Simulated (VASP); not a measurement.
OSZICAR of a VASP run on K$_{2}$S (antifluorite):

### OSZICAR
```
       N       E                     dE             d eps       ncg     rms          rms(c)
DAV:   1     0.153788286864E+03    0.15379E+03   -0.10997E+04   320   0.125E+03
DAV:   2     0.719674762319E+00   -0.15307E+03   -0.15098E+03   360   0.335E+02
DAV:   3    -0.105973220422E+02   -0.11317E+02   -0.11297E+02   616   0.726E+01
DAV:   4    -0.108591016481E+02   -0.26178E+00   -0.26174E+00   440   0.104E+01
DAV:   5    -0.108723543440E+02   -0.13253E-01   -0.13253E-01   544   0.145E+00    0.517E+00
DAV:   6    -0.948405886104E+01    0.13883E+01   -0.42562E+00   392   0.865E+00    0.456E+00
DAV:   7    -0.940347938565E+01    0.80579E-01   -0.10928E+00   408   0.382E+00    0.359E+00
DAV:   8    -0.942008774343E+01   -0.16608E-01   -0.22529E-01   368   0.206E+00    0.537E-01
DAV:   9    -0.941482404542E+01    0.52637E-02   -0.65237E-02   408   0.889E-01    0.512E-01
DAV:  10    -0.942006981960E+01   -0.52458E-02   -0.73430E-03   320   0.407E-01    0.973E-02
DAV:  11    -0.942044494031E+01   -0.37512E-03   -0.20694E-03   448   0.163E-01    0.422E-02
DAV:  12    -0.942071461922E+01   -0.26968E-03   -0.96533E-04   328   0.117E-01    0.633E-02
DAV:  13    -0.942070534455E+01    0.92747E-05   -0.51304E-05   456   0.261E-02    0.247E-02
DAV:  14    -0.942070338826E+01    0.19563E-05   -0.18625E-05   272   0.134E-02    0.382E-03
DAV:  15    -0.942070348381E+01   -0.95546E-07   -0.56093E-07   368   0.428E-03
   1 F= -.94207035E+01 E0= -.94207035E+01  d E =-.942070E+01
```

Problem. Which electronic solver shows in the log?

Solution. It is blocked Davidson (ALGO = Normal, or the opening steps of other solvers). The INCAR had ALGO = Normal.

Problem. Can the final energy be trusted as converged?

Solution. The run converged. It stopped with EDIFF = 1E-6, NELM = 100, NSW = 40 and EDIFFG = -0.02 after 1 ionic step (PBE GGA, plane waves, VASP's PBE PAW potentials (set 64)).

The compound is K2S in the antifluorite structure. It was relaxed first.
